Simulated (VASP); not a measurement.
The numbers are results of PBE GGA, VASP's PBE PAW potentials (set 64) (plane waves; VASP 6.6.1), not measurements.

VASP ran on this input.

**POSCAR**
```
GaSi62
1
   10.9370747000     0.0000000000     0.0000000000
    0.0000000000    10.9370747000     0.0000000000
   -0.0000000000    -0.0000000000    10.9370747000
Si Ga
62 1
Direct
  0.4972950000   0.0000100000  -0.0000230000
  0.6229770000   0.1230230000   0.1234450000
  0.7495500000   0.2486090000  -0.0022980000
  0.8741470000   0.3731590000   0.1270910000
  0.7524910000  -0.0025480000   0.2511000000
  0.8754020000   0.1271990000   0.3759220000
  0.0002640000   0.0011180000  -0.0006270000
  0.1260740000   0.1267950000   0.1248100000
  0.2524330000   0.2516780000   0.0026700000
  0.3731750000   0.3751160000   0.1274610000
  0.5008260000   0.5019930000   0.0026010000
  0.6232630000   0.6235810000   0.1270630000
  0.7522440000   0.7514270000  -0.0008460000
  0.8747990000   0.8756110000   0.1249790000
  0.2498780000  -0.0003560000   0.2520460000
  0.3732730000   0.1260370000   0.3761240000
  0.5023490000   0.2474560000   0.2508130000
  0.7474510000   0.4981750000   0.2516270000
  0.8731360000   0.6230040000   0.3741880000
  0.4999140000   0.0010920000   0.5016640000
  0.6237120000   0.1272620000   0.6223640000
  0.7493100000   0.2483410000   0.4991320000
  0.8746910000   0.3749900000   0.6245270000
  0.7484220000  -0.0015650000   0.7485210000
  0.8762650000   0.1245360000   0.8754630000
 -0.0000310000   0.4996140000   0.0012970000
  0.1253110000   0.6239100000   0.1276010000
  0.2484800000   0.7480050000   0.0006350000
  0.3749550000   0.8732500000   0.1228420000
  0.0002190000   0.2488360000   0.2478070000
  0.1249480000   0.3757300000   0.3724480000
  0.2500010000   0.4977000000   0.2516090000
  0.3764250000   0.6236870000   0.3727950000
  0.5023050000   0.7500960000   0.2479760000
  0.6228600000   0.8768870000   0.3752550000
 -0.0013200000   0.0004190000   0.4989720000
  0.1266110000   0.1249620000   0.6275690000
  0.2501120000   0.2522260000   0.4986180000
  0.3751190000   0.3750320000   0.6267290000
  0.6226420000   0.6268570000   0.6266810000
  0.7494830000   0.7474390000   0.5014760000
  0.8759880000   0.8773140000   0.6253320000
  0.2525840000  -0.0010580000   0.7491100000
  0.3762750000   0.1261120000   0.8762450000
  0.5021760000   0.2511970000   0.7510060000
  0.6268950000   0.3758020000   0.8739100000
  0.7518160000   0.4985900000   0.7511260000
  0.8751980000   0.6243420000   0.8732250000
  0.0021310000   0.7476810000   0.2516770000
  0.1260130000   0.8747900000   0.3759060000
 -0.0012010000   0.5019970000   0.4982240000
  0.1254400000   0.6247990000   0.6259570000
  0.2498680000   0.7525000000   0.5019510000
  0.3772010000   0.8723790000   0.6231020000
 -0.0001280000   0.2512970000   0.7492060000
  0.1253560000   0.3724890000   0.8757760000
  0.2510010000   0.4994240000   0.7479930000
  0.3745390000   0.6263170000   0.8754660000
  0.5021180000   0.7504350000   0.7482210000
  0.6255070000   0.8725360000   0.8763450000
 -0.0016510000   0.7522350000   0.7498540000
  0.1246780000   0.8729900000   0.8767000000
  0.5007630000   0.4997880000   0.4975310000
```

INCAR:
```
SYSTEM=GaSi62
PREC=Normal; ENCUT=400; LREAL=Auto
LASPH=.True.; ISYM=0
EDIFF=1E-5; NELM=100; NELMIN=4
ALGO=Fast; LMAXMIX=4
ISMEAR=0; SIGMA=0.05
GGA=PE
ISPIN=2; MAGMOM=63*0.0159; NUPDOWN=1
IBRION=2; NSW=60; ISIF=2
EDIFFG=-0.03
LWAVE=.False.; LCHARG=.False.
```

KPOINTS:
```
Automatic mesh
0
Gamma
1 1 1
0 0 0
```

POTCAR, in this order: Si Ga (PBE.64 set). Program: vasp_gam.

What VASP printed:

**OSZICAR**
```
...
   3 F= -.33027103E+03 E0= -.33025729E+03  d E =-.359042E+00  mag=     1.0000
       N       E                     dE             d eps       ncg     rms          rms(c)
DAV:   1    -0.330299161575E+03   -0.28140E-01   -0.44346E-01   672   0.130E+00    0.366E-01
RMM:   2    -0.330301335002E+03   -0.21734E-02   -0.24876E-02   632   0.354E-01    0.143E-01
RMM:   3    -0.330301578576E+03   -0.24357E-03   -0.46549E-03   636   0.167E-01    0.640E-02
RMM:   4    -0.330301658404E+03   -0.79828E-04   -0.10214E-03   697   0.765E-02    0.428E-02
RMM:   5    -0.330301670649E+03   -0.12245E-04   -0.17175E-04   629   0.310E-02    0.187E-02
RMM:   6    -0.330301676295E+03   -0.56464E-05   -0.62417E-05   536   0.164E-02
   4 F= -.33030168E+03 E0= -.33028764E+03  d E =-.306509E-01  mag=     1.0000
       N       E                     dE             d eps       ncg     rms          rms(c)
DAV:   1    -0.330308837296E+03   -0.71666E-02   -0.33616E-01   688   0.113E+00    0.319E-01
RMM:   2    -0.330310504211E+03   -0.16669E-02   -0.18913E-02   632   0.309E-01    0.124E-01
RMM:   3    -0.330310695320E+03   -0.19111E-03   -0.35455E-03   636   0.145E-01    0.558E-02
RMM:   4    -0.330310757025E+03   -0.61705E-04   -0.77977E-04   695   0.669E-02    0.378E-02
RMM:   5    -0.330310766877E+03   -0.98529E-05   -0.13448E-04   608   0.272E-02    0.167E-02
RMM:   6    -0.330310771319E+03   -0.44412E-05   -0.47906E-05   494   0.143E-02
   5 F= -.33031077E+03 E0= -.33029675E+03  d E =-.397459E-01  mag=     1.0000
       N       E                     dE             d eps       ncg     rms          rms(c)
DAV:   1    -0.330323414524E+03   -0.12648E-01   -0.25261E-01   660   0.974E-01    0.224E-01
RMM:   2    -0.330324335071E+03   -0.92055E-03   -0.10882E-02   632   0.242E-01    0.950E-02
RMM:   3    -0.330324453665E+03   -0.11859E-03   -0.20335E-03   639   0.113E-01    0.454E-02
RMM:   4    -0.330324486272E+03   -0.32607E-04   -0.43357E-04   673   0.518E-02    0.260E-02
RMM:   5    -0.330324493397E+03   -0.71248E-05   -0.76912E-05   604   0.223E-02
   6 F= -.33032449E+03 E0= -.33031053E+03  d E =-.137221E-01  mag=     1.0000
       N       E                     dE             d eps       ncg     rms          rms(c)
DAV:   1    -0.330328682541E+03   -0.41963E-02   -0.26695E-01   660   0.100E+00    0.230E-01
RMM:   2    -0.330329659074E+03   -0.97653E-03   -0.11540E-02   632   0.250E-01    0.975E-02
RMM:   3    -0.330329788493E+03   -0.12942E-03   -0.21759E-03   640   0.117E-01    0.472E-02
RMM:   4    -0.330329823038E+03   -0.34545E-04   -0.45846E-04   676   0.536E-02    0.264E-02
RMM:   5    -0.330329830616E+03   -0.75774E-05   -0.81539E-05   607   0.231E-02
   7 F= -.33032983E+03 E0= -.33031596E+03  d E =-.190593E-01  mag=     1.0000
       N       E                     dE             d eps       ncg     rms          rms(c)
DAV:   1    -0.330337997801E+03   -0.81748E-02   -0.29358E-01   644   0.106E+00    0.222E-01
RMM:   2    -0.330338952874E+03   -0.95507E-03   -0.11561E-02   632   0.250E-01    0.102E-01
RMM:   3    -0.330339095235E+03   -0.14236E-03   -0.23159E-03   640   0.118E-01    0.482E-02
RMM:   4    -0.330339135113E+03   -0.39878E-04   -0.49822E-04   675   0.546E-02    0.279E-02
RMM:   5    -0.330339143524E+03   -0.84115E-05   -0.86284E-05   610   0.234E-02
   8 F= -.33033914E+03 E0= -.33032521E+03  d E =-.931291E-02  mag=     1.0000
       N       E                     dE             d eps       ncg     rms          rms(c)
DAV:   1    -0.330340366600E+03   -0.12315E-02   -0.83190E-02   688   0.561E-01    0.117E-01
RMM:   2    -0.330340640933E+03   -0.27433E-03   -0.32992E-03   632   0.134E-01    0.542E-02
RMM:   3    -0.330340683530E+03   -0.42597E-04   -0.67005E-04   640   0.632E-02    0.263E-02
RMM:   4    -0.330340695317E+03   -0.11787E-04   -0.14504E-04   667   0.294E-02    0.143E-02
RMM:   5    -0.330340697713E+03   -0.23959E-05   -0.24421E-05   399   0.129E-02
   9 F= -.33034070E+03 E0= -.33032674E+03  d E =-.108671E-01  mag=     1.0000
       N       E                     dE             d eps       ncg     rms          rms(c)
DAV:   1    -0.330344332888E+03   -0.36376E-02   -0.17287E-01   648   0.797E-01    0.178E-01
RMM:   2    -0.330344960858E+03   -0.62797E-03   -0.72897E-03   632   0.196E-01    0.796E-02
RMM:   3    -0.330345056981E+03   -0.96123E-04   -0.14738E-03   642   0.915E-02    0.385E-02
RMM:   4    -0.330345080138E+03   -0.23157E-04   -0.29589E-04   673   0.417E-02    0.236E-02
RMM:   5    -0.330345085321E+03   -0.51835E-05   -0.57458E-05   544   0.187E-02
  10 F= -.33034509E+03 E0= -.33033107E+03  d E =-.438761E-02  mag=     1.0000
       N       E                     dE             d eps       ncg     rms          rms(c)
DAV:   1    -0.330345401266E+03   -0.32113E-03   -0.23158E-02   704   0.291E-01    0.645E-02
RMM:   2    -0.330345488597E+03   -0.87330E-04   -0.99359E-04   632   0.725E-02    0.294E-02
RMM:   3    -0.330345503285E+03   -0.14688E-04   -0.20661E-04   643   0.341E-02    0.151E-02
RMM:   4    -0.330345506564E+03   -0.32793E-05   -0.39864E-05   469   0.156E-02
  11 F= -.33034551E+03 E0= -.33033148E+03  d E =-.480885E-02  mag=     1.0000
       N       E                     dE             d eps       ncg     rms          rms(c)
DAV:   1    -0.330347505596E+03   -0.20023E-02   -0.10331E-01   648   0.616E-01    0.139E-01
RMM:   2    -0.330347883126E+03   -0.37753E-03   -0.44760E-03   632   0.153E-01    0.615E-02
RMM:   3    -0.330347942515E+03   -0.59389E-04   -0.86997E-04   645   0.709E-02    0.304E-02
RMM:   4    -0.330347954714E+03   -0.12199E-04   -0.17079E-04   658   0.322E-02    0.175E-02
RMM:   5    -0.330347957756E+03   -0.30419E-05   -0.32198E-05   435   0.141E-02
  12 F= -.33034796E+03 E0= -.33033390E+03  d E =-.245119E-02  mag=     1.0000
       N       E                     dE             d eps       ncg     rms          rms(c)
DAV:   1    -0.330348132154E+03   -0.17744E-03   -0.22304E-02   672   0.286E-01    0.637E-02
RMM:   2    -0.330348216002E+03   -0.83848E-04   -0.97842E-04   632   0.717E-02    0.285E-02
RMM:   3    -0.330348229836E+03   -0.13834E-04   -0.19383E-04   645   0.335E-02    0.145E-02
RMM:   4    -0.330348232660E+03   -0.28245E-05   -0.37298E-05   449   0.152E-02
  13 F= -.33034823E+03 E0= -.33033416E+03  d E =-.272610E-02  mag=     1.0000
       N       E                     dE             d eps       ncg     rms          rms(c)
DAV:   1    -0.330349161603E+03   -0.93177E-03   -0.96548E-02   648   0.598E-01    0.125E-01
RMM:   2    -0.330349477377E+03   -0.31577E-03   -0.37990E-03   632   0.142E-01    0.585E-02
RMM:   3    -0.330349533853E+03   -0.56476E-04   -0.77541E-04   644   0.665E-02    0.288E-02
RMM:   4    -0.330349546786E+03   -0.12933E-04   -0.16076E-04   667   0.307E-02    0.161E-02
RMM:   5    -0.330349549339E+03   -0.25532E-05   -0.27615E-05   411   0.133E-02
  14 F= -.33034955E+03 E0= -.33033546E+03  d E =-.131668E-02  mag=     1.0000
       N       E                     dE             d eps       ncg     rms          rms(c)
DAV:   1    -0.330349553634E+03   -0.68484E-05   -0.15918E-04   752   0.241E-02    0.593E-03
RMM:   2    -0.330349554351E+03   -0.71672E-06   -0.77400E-06   352   0.661E-03    0.356E-03
RMM:   3    -0.330349554502E+03   -0.15130E-06   -0.13022E-06   326   0.296E-03    0.250E-03
RMM:   4    -0.330349554520E+03   -0.17837E-07   -0.16171E-07   135   0.155E-03
  15 F= -.33034955E+03 E0= -.33033546E+03  d E =-.132186E-02  mag=     1.0000
       N       E                     dE             d eps       ncg     rms          rms(c)
DAV:   1    -0.330349986045E+03   -0.43154E-03   -0.31794E-02   660   0.345E-01    0.847E-02
RMM:   2    -0.330350113308E+03   -0.12726E-03   -0.15328E-03   632   0.890E-02    0.344E-02
RMM:   3    -0.330350131638E+03   -0.18330E-04   -0.28724E-04   644   0.410E-02    0.166E-02
RMM:   4    -0.330350135303E+03   -0.36652E-05   -0.53873E-05   555   0.186E-02
  16 F= -.33035014E+03 E0= -.33033604E+03  d E =-.580783E-03  mag=     1.0000
```

File OUTCAR:
```
------------------------ aborting loop because EDIFF is reached ----------------------------------------
  FORCE on cell =-STRESS in cart. coord.  units (eV):
  Direction    XX          YY          ZZ          XY          YZ          ZX
  --------------------------------------------------------------------------------------
  Total        3.5071472      3.5457021      3.6162045      1.2630501     -1.3240135      1.4223901
  in kB        4.2949789      4.3421946      4.4285345      1.5467768     -1.6214347      1.7419102
  external PRESSURE =       4.3552360 kB  Pullay stress =       0.0000000 kB
  volume of cell :     1308.29
      direct lattice vectors                 reciprocal lattice vectors
    10.937074700  0.000000000  0.000000000     0.091432127  0.000000000  0.000000000
     0.000000000 10.937074700  0.000000000     0.000000000  0.091432127  0.000000000
     0.000000000  0.000000000 10.937074700     0.000000000  0.000000000  0.091432127
 POSITION                                       TOTAL-FORCE (eV/Angst)
 -----------------------------------------------------------------------------------
      5.47812      0.00063      0.00317        -0.005434      0.006784      0.004963
      6.82367      1.39509      1.39984        -0.001549      0.014265     -0.002980
      8.19492      2.74261      0.01645        -0.001337     -0.004714     -0.002432
      9.53577      4.11718      1.40289         0.001723     -0.002901     -0.004454
      8.19707      0.01297      2.74459         0.003019     -0.010473     -0.003094
      9.54051      1.39761      4.11747        -0.002531     -0.001483      0.001438
      0.00388     10.93523      0.00196        -0.001262     -0.005774      0.000629
      1.35599      1.37638      1.37829         0.000271     -0.006967      0.000002
      2.74273      2.71748      0.00897         0.001374      0.000280     -0.010277
      4.11340      4.10693      1.38010        -0.002399      0.001298      0.000187
      5.47259      5.46507     10.93601         0.008311     -0.005485      0.004584
      6.82894      6.82722      1.37978         0.004423     -0.008386     -0.001519
      8.22030      8.19497      0.00724         0.005969      0.000618     -0.002927
      9.56540      9.57884      1.37717        -0.006583      0.004392      0.003436
      2.73832      0.00473      2.72235         0.002270     -0.000028     -0.001112
      4.11068      1.37468      4.11230        -0.001468      0.000591      0.002139
      5.47677      2.76655      2.77255         0.005568     -0.000847     -0.004346
      8.15712      5.45456      2.77878         0.007434      0.005587     -0.006872
      9.55637      6.82241      4.11124         0.006287      0.001239     -0.000279
      5.47517     10.93430      5.46901        -0.004193      0.000303     -0.005554
      6.83123      1.37814      6.82944         0.002263     -0.003282     -0.001328
      8.16859      2.77147      5.46194        -0.003473     -0.004859      0.001529
      9.56314      4.10633      6.82976         0.003649      0.000593     -0.000139
      8.21729      0.00442      8.20020         0.007490     -0.001366      0.001967
      9.56232      1.37268      9.58526         0.001356      0.005440     -0.001201
     10.93602      5.45806      0.00541        -0.009135      0.003365     -0.000981
      1.35593      6.83295      1.35003         0.004586      0.002950      0.002349
      2.74268      8.19423     10.92325        -0.007785     -0.001282      0.004491
      4.10064      9.58411      1.34897         0.000468     -0.000380      0.000305
     10.92205      2.74345      2.74403         0.002288      0.002868      0.001121
      1.36752      4.10077      4.10179        -0.002209      0.002543      0.004754
      2.71585      5.46696      2.70855        -0.006332     -0.000031     -0.009041
      4.09698      6.84390      4.01104        -0.003485     -0.001403      0.005952
      5.46966      8.22724      2.70630         0.002216     -0.006661     -0.005587
      6.83685      9.57030      4.10280         0.003755      0.004726      0.000788
     10.93491      0.00009      5.46185        -0.001231      0.008273      0.005214
      1.35481      1.34589      6.83774         0.003129     -0.001001     -0.006502
      2.71215      2.70503      5.46884         0.004658     -0.007220      0.004708
      4.09530      4.01032      6.84257        -0.015403      0.004101      0.007349
      6.92819      6.84245      6.84608        -0.005108     -0.004727      0.002856
      8.23088      8.22329      5.46987         0.008064      0.003979     -0.003456
      9.58878      9.58182      6.83779        -0.003654      0.003633     -0.008204
      2.74396     10.92104      8.19642        -0.006189     -0.004738      0.000146
      4.10390      1.34636      9.58342        -0.000470      0.009309      0.008333
      5.46949      2.70654      8.22492         0.005678     -0.007858      0.000909
      6.83630      4.10049      9.57161         0.001800      0.004339      0.002618
      8.23329      5.46604      8.22597         0.003934     -0.001716     -0.001416
      9.59234      6.83272      9.58378        -0.007181      0.003660      0.006250
     10.93162      8.19216      2.72272        -0.002825      0.002581     -0.004518
      1.36951      9.56435      4.09912        -0.000136      0.002625     -0.001440
      0.00414      5.46458      5.46705        -0.003911     -0.006585     -0.002840
      1.38511      6.82446      6.82568        -0.002626      0.011523      0.003036
      2.75909      8.18233      5.45351        -0.015820     -0.000954     -0.001619
      4.11560      9.55287      6.82799         0.000758      0.009337      0.003994
     10.93286      2.71618      8.20108        -0.001868     -0.002153      0.001322
      1.37073      4.09319      9.57111         0.000142      0.000104      0.005164
      2.75393      5.44991      8.18406         0.005694     -0.009037      0.001073
      4.11136      6.82249      9.55603         0.000736      0.003781      0.005615
      5.48641      8.17943      8.18594        -0.000564      0.004585      0.001917
      6.84204      9.56502      9.57023         0.004051      0.000140      0.004422
      0.01550      8.19477      8.19557         0.008751     -0.008092      0.002319
      1.37024      9.56685      9.56886         0.007316     -0.002295     -0.004664
      5.43963      5.50035      5.50041        -0.003270     -0.007112     -0.009099
 -----------------------------------------------------------------------------------
    total drift:                                0.035379     -0.023633     -0.065248
  FREE ENERGIE OF THE ION-ELECTRON SYSTEM (eV)
  ---------------------------------------------------
  free  energy   TOTEN  =      -330.3501353031 eV

  energy  without entropy=     -330.3219489543  energy(sigma->0) =     -330.33604213

 reached required accuracy - stopping structural energy minimisation
```
(Selected blocks of OUTCAR.)

File CONTCAR:
```
GaSi62
   1.00000000000000
    10.9370747000000001    0.0000000000000000    0.0000000000000000
     0.0000000000000000   10.9370747000000001    0.0000000000000000
     0.0000000000000000    0.0000000000000000   10.9370747000000001
  Si              Ga
    62     1
Direct
     0.5008760590287352    0.0000579989660859    0.0002897174303436
     0.6239025167026290    0.1275558641129674    0.1279900583310818
     0.7492785687956068    0.2507622884500801    0.0015044534767552
     0.8718759471849324    0.3764422485674940    0.1282687759146178
     0.7494759136992614    0.0011860464701726    0.2509436604622639
     0.8723089992336163    0.1277861895242471    0.3764685933394146
     0.0003546115207199    0.9998309340384948    0.0001788226902357
     0.1239812061046768    0.1258449065878616    0.1260201970131619
     0.2507733194226719    0.2484647278111443    0.0008200999746814
     0.3760968095334143    0.3755054988271395    0.1261859097089336
     0.5003705504679083    0.4996827225759987    0.9999030554239772
     0.6243846802897536    0.6242268260275720    0.1261563239449654
     0.7515998810765109    0.7492836860939160    0.0006620674295148
     0.8745845987015404    0.8758135476184284    0.1259176126893810
     0.2503702623773592    0.0004323526919035    0.2489106902478794
     0.3758478128962311    0.1256895982523791    0.3759963671402262
     0.5007523227315805    0.2529517855861025    0.2535004691416041
     0.7458231955680480    0.4987220112120796    0.2540694953129287
     0.8737595672134055    0.6237870641350348    0.3758994429099826
     0.5006067183941655    0.9997461849705178    0.5000430985768742
     0.6245934883485504    0.1260059494317344    0.6244298074800309
     0.7468717041976309    0.2534012856119058    0.4993964490312682
     0.8743783920173671    0.3754504291386382    0.6244597924370338
     0.7513241120205717    0.0004042886263224    0.7497621820472978
     0.8743030126639393    0.1255069088689592    0.8764006994419115
     0.9999038558434304    0.4990424278639757    0.0004947341898829
     0.1239752380276325    0.6247510801863252    0.1234362933305907
     0.2507695007064968    0.7492154333312331    0.9987362267017262
     0.3749305972001133    0.8762953536982413    0.1233389151074502
     0.9986261931127205    0.2508393395137700    0.2508921553574383
     0.1250352900262254    0.3749419125829210    0.3750354653777727
     0.2483157926550719    0.4998554635150536    0.2476483912353298
     0.3745959952670114    0.6257520886423628    0.3667379468922953
     0.5001023043798384    0.7522343509645145    0.2474431839819953
     0.6251075945541130    0.8750324956614954    0.3751274886908914
     0.9998021168939420    0.0000083643756353    0.4993881981872089
     0.1238733897919717    0.1230571496066981    0.6251894474897643
     0.2479772749619035    0.2473263391761160    0.5000278403894963
     0.3744418245389532    0.3666719231364949    0.6256306467164284
     0.6334594091247900    0.6256199376110290    0.6259517111129081
     0.7525664863075500    0.7518725846355193    0.5001218900769135
     0.8767221448943169    0.8760862302657639    0.6251937630056904
     0.2508861972014119    0.9985342774658462    0.7494159204985517
     0.3752278664000123    0.1231008084433465    0.8762327984212015
     0.5000868689672630    0.2474650233751096    0.7520215584255038
     0.6250572952174970    0.3749166214919456    0.8751529745442418
     0.7527872110342618    0.4997712662248315    0.7521181348486052
     0.8770484393693677    0.6247303431482032    0.8762650765240859
     0.9995017189857953    0.7490267520662541    0.2489445019444510
     0.1252171236555673    0.8744889253894524    0.3747909079220166
     0.0003786468925147    0.4996386177207648    0.4998643408380908
     0.1266438040136588    0.6239745558846362    0.6240860686162659
     0.2522692613097017    0.7481282217610856    0.4986258432812926
     0.3762978715798722    0.8734391466010931    0.6242973098753775
     0.9996146309577248    0.2483459444711325    0.7498425420145700
     0.1253288943770244    0.3742486810651667    0.8751072600098861
     0.2517976442832740    0.4982971584017675    0.7482858379116942
     0.3759103761629243    0.6237949960748721    0.8737284443238789
     0.5016341737800194    0.7478626147499624    0.7484575617631084
     0.6255822208068126    0.8745498462902611    0.8750262822785128
     0.0014168156644061    0.7492649430397728    0.7493385713835509
     0.1252843948276496    0.8747176886615101    0.8749014720449875
     0.4973572860363262    0.5029087487086523    0.5029144530899702
```

The supercell is sampled at Γ alone, which is coarse: total energies, pressure and levels can be off, energies of defects by several tenths of an eV.

The cell is a supercell with a defect, built from Si (diamond): Ga on a Si site next to a Si vacancy, one end point of the Ga atom's hop into that vacancy. The total moment was held at 1 μB. Smearing spreads one spin-up electron over two nearly degenerate levels, which can hide a Jahn–Teller distortion.
